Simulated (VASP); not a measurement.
Method: PBE GGA, VASP's PBE PAW potentials (set 64) (plane waves; VASP).

A VASP calculation is set up with these files.

### INCAR
```
ALGO  =  Normal
EDIFF  =  1E-6
ENCUT  =  300
GGA  =  PE
ISIF  =  2
ISMEAR  =  -1
LASPH  =  .TRUE.
LCHARG  =  .FALSE.
LMAXMIX  =  4
LREAL  =  .FALSE.
LWAVE  =  .FALSE.
NELM  =  100
PREC  =  Accurate
SIGMA  =  0.1
SYSTEM  =  ZrS2
```

### KPOINTS
```
Regular mesh
0
Gamma
 7 7 1
```

**POSCAR**
```
ZrS2
14.9473440
  0.2395829654   0.0000000000   0.0000000000
 -0.1197915161   0.2074849552   0.0000000000
  0.0000000000   0.0000000000   1.0000000000
Zr S
1 2
Cart
  0.0000000000   0.0000000000   0.5000000000
 -0.0000001421   0.1383233726   0.5985910000
  0.1197915913   0.0691615826   0.4014090000
```

POTCAR, in this order: Zr_sv S (PBE.64 set). Program: vasp_std.

Output of the run:

### OSZICAR
```
       N       E                     dE             d eps       ncg     rms          rms(c)
DAV:   1     0.105079654918E+03    0.10508E+03   -0.95786E+03   344   0.820E+02
DAV:   2    -0.123414832554E+02   -0.11742E+03   -0.11511E+03   336   0.216E+02
DAV:   3    -0.231230955079E+02   -0.10782E+02   -0.10765E+02   480   0.548E+01
DAV:   4    -0.233498906133E+02   -0.22680E+00   -0.22675E+00   336   0.819E+00
DAV:   5    -0.233595520370E+02   -0.96614E-02   -0.96610E-02   432   0.133E+00    0.178E+01
DAV:   6    -0.214332608253E+02    0.19263E+01   -0.79325E+00   320   0.159E+01    0.892E+00
DAV:   7    -0.213539991969E+02    0.79262E-01   -0.75823E-01   384   0.507E+00    0.317E+00
DAV:   8    -0.213584965553E+02   -0.44974E-02   -0.73147E-02   368   0.172E+00    0.850E-01
DAV:   9    -0.213560780553E+02    0.24185E-02   -0.69242E-03   392   0.613E-01    0.409E-01
DAV:  10    -0.213550214683E+02    0.10566E-02   -0.22444E-03   368   0.303E-01    0.149E-01
DAV:  11    -0.213548781006E+02    0.14337E-03   -0.11287E-04   368   0.757E-02    0.610E-02
DAV:  12    -0.213544170750E+02    0.46103E-03   -0.40458E-04   352   0.840E-02    0.281E-02
DAV:  13    -0.213545451687E+02   -0.12809E-03   -0.68275E-05   336   0.396E-02    0.180E-02
DAV:  14    -0.213547076497E+02   -0.16248E-03   -0.66950E-05   328   0.315E-02    0.288E-02
DAV:  15    -0.213548873540E+02   -0.17970E-03   -0.11179E-05   360   0.170E-02    0.181E-02
DAV:  16    -0.213549750385E+02   -0.87684E-04   -0.48026E-06   336   0.108E-02    0.184E-02
DAV:  17    -0.213550096026E+02   -0.34564E-04   -0.27102E-06   280   0.570E-03    0.263E-03
DAV:  18    -0.213550221050E+02   -0.12502E-04   -0.80784E-07   272   0.336E-03    0.267E-03
DAV:  19    -0.213550235999E+02   -0.14949E-05   -0.65118E-08   224   0.125E-03    0.116E-03
DAV:  20    -0.213550239342E+02   -0.33433E-06   -0.18747E-08   216   0.629E-04
   1 F= -.21355024E+02 E0= -.21354302E+02  d E =-.144411E-02
```

File OUTCAR:
```
------------------------ aborting loop because EDIFF is reached ----------------------------------------
  FORCE on cell =-STRESS in cart. coord.  units (eV):
  Direction    XX          YY          ZZ          XY          YZ          ZX
  --------------------------------------------------------------------------------------
  Total        2.3104417      2.3104422      0.6379231     -0.0000004      0.0000000     -0.0000000
  in kB       22.2982593     22.2982638      6.1566471     -0.0000036      0.0000000     -0.0000000
  external PRESSURE =      16.9177234 kB  Pullay stress =       0.0000000 kB
  volume of cell :      166.01
      direct lattice vectors                 reciprocal lattice vectors
     3.581129000  0.000000000  0.000000000     0.279241546  0.161220211  0.000000000
    -1.790565000  3.101349000  0.000000000     0.000000000  0.322440332  0.000000000
     0.000000000  0.000000000 14.947344000     0.000000000  0.000000000  0.066901518
 POSITION                                       TOTAL-FORCE (eV/Angst)
 -----------------------------------------------------------------------------------
      0.00000      0.00000      7.47367         0.000000      0.000000     -0.000000
     -0.00000      2.06757      8.94735        -0.000000      0.000000      0.296425
      1.79057      1.03378      6.00000        -0.000000     -0.000000     -0.296425
 -----------------------------------------------------------------------------------
    total drift:                                0.000000     -0.000000      0.000000
  FREE ENERGIE OF THE ION-ELECTRON SYSTEM (eV)
  ---------------------------------------------------
  free  energy   TOTEN  =       -21.3550239342 eV

  energy  without entropy=      -21.3535798257  energy(sigma->0) =      -21.35430188
```
(Selected blocks of OUTCAR.)

At this cut-off the stress carries a Pulay error, which pulls relaxed volumes low. The cell holds a wide vacuum, so values per volume refer to the whole cell.

The cell is a sheet with vacuum, built from a generated structure.
